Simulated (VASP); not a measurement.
Consider the following.

```
CoPdO2
1.0
    1.39633     0.80617     5.81061
   -1.39633     0.80617     5.81061
    0.00000    -1.61234     5.81061
Co Pd O
1 1 2
Direct
  0.50000   0.50000   0.50000
  0.00000   0.00000   0.00000
  0.88753   0.88753   0.88753
  0.11247   0.11247   0.11247
```

Method: PBE GGA, VASP's PBE PAW potentials (set 64) (plane waves; VASP). Numerical set-up: 400 eV cut-off, 9×9×9 Γ-centred mesh, Fermi-Dirac smearing of 0.10 eV, potentials Co Pd O.

At this cut-off the stress carries a Pulay error, which pulls relaxed volumes low. The run has a spin-polarised start. Other spin orders were not tried in this run.

What does the run give for the cell moment, energy per atom (σ→0), pressure, largest force, band gap (on the k-mesh) with the smallest direct gap where there is one?

The band gap (on the k-mesh) is none (metal, semimetal or under 0.01 eV), the cell moment is 0.00 μB and the energy per atom (σ→0) is -6.373 eV/atom. The pressure is 12.66 GPa and the largest force is 0.167 eV/Å.

The structure comes from a computed database's CoPdO2 entry; how it stands against other phases isn't given here. The cell was scaled from that entry's and not relaxed at this level; it is compressed, as the positive pressure shows.
